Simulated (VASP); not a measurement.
Level of theory: r2SCAN meta-GGA, VASP's PBE PAW potentials (set 64) (plane waves; VASP 6.6.1).

The input files of a VASP run:

**KPOINTS**
```
Automatic mesh
0
Gamma
9 9 9
0 0 0
```

POSCAR:
```
CuRhO2
1
    1.5432472580     0.8909937347     5.6954412496
   -1.5432472580     0.8909937347     5.6954412496
    0.0000000000    -1.7819884708     5.6954412498
Cu Rh O
1 1 2
Direct
  0.0000000000   0.0000000000   0.0000000000
  0.5000000000   0.5000000000   0.5000000000
  0.8926527457   0.8926527457   0.8926527457
  0.1073472543   0.1073472543   0.1073472543
```

### INCAR
```
SYSTEM = CuRhO2
PREC = Accurate
ENCUT = 520
EDIFF = 1E-7
NELM = 100
ALGO = Normal
LREAL = .FALSE.
LASPH = .TRUE.
ISMEAR = -5
METAGGA = R2SCAN
LMIXTAU = .TRUE.
LMAXMIX = 4
LWAVE = .FALSE.
LCHARG = .FALSE.
LORBIT = 11
NEDOS = 601
ISIF = 2
LEFG = .TRUE.
```

File KPOINTS_OPT:
```
k-points along high-symmetry lines
8
Line-mode
Reciprocal
  0.000000   0.000000   0.000000 ! GAMMA
  0.500000   0.500000   0.500000 ! T

  0.500000   0.500000   0.500000 ! T
  0.816984   0.183016   0.500000 ! H_2

  0.500000  -0.183016   0.183016 ! H_0
  0.500000   0.000000   0.000000 ! L

  0.500000   0.000000   0.000000 ! L
  0.000000   0.000000   0.000000 ! GAMMA

  0.000000   0.000000   0.000000 ! GAMMA
  0.341508  -0.341508   0.000000 ! S_0

  0.658492   0.000000   0.341508 ! S_2
  0.500000   0.000000   0.500000 ! F

  0.500000   0.000000   0.500000 ! F
  0.000000   0.000000   0.000000 ! GAMMA
```

POTCAR, in this order: Cu Rh_pv O (PBE.64 set). Program: vasp_std.

Problem. Estimate the energy per atom (σ→0), band gap (over mesh and band path).

Solution. 
```json
{
  "energy per atom (σ→0)": "-12.537 eV/atom",
  "band gap (over mesh and band path)": "1.00 eV"
}
```

**OSZICAR**
```
...
DAV:  15    -0.501467526679E+02   -0.72035E-04   -0.30916E-04  4779   0.164E-01    0.195E-02
DAV:  16    -0.501468046755E+02   -0.52008E-04   -0.11615E-04  5742   0.215E-01    0.295E-02
DAV:  17    -0.501468139414E+02   -0.92659E-05   -0.71593E-05  4923   0.118E-01    0.557E-03
DAV:  18    -0.501468424882E+02   -0.28547E-04   -0.13096E-05  4208   0.457E-02    0.551E-03
DAV:  19    -0.501468429028E+02   -0.41459E-06   -0.10730E-06  5659   0.189E-02    0.171E-03
DAV:  20    -0.501468429299E+02   -0.27161E-07   -0.16243E-07  2587   0.325E-03
   1 F= -.50146843E+02 E0= -.50146843E+02  d E =0.000000E+00
       N       E                     dE             ncg
```

The structure comes from a computed database's CuRhO2 entry (R-3m); how it stands against other phases isn't given here. It was relaxed first.
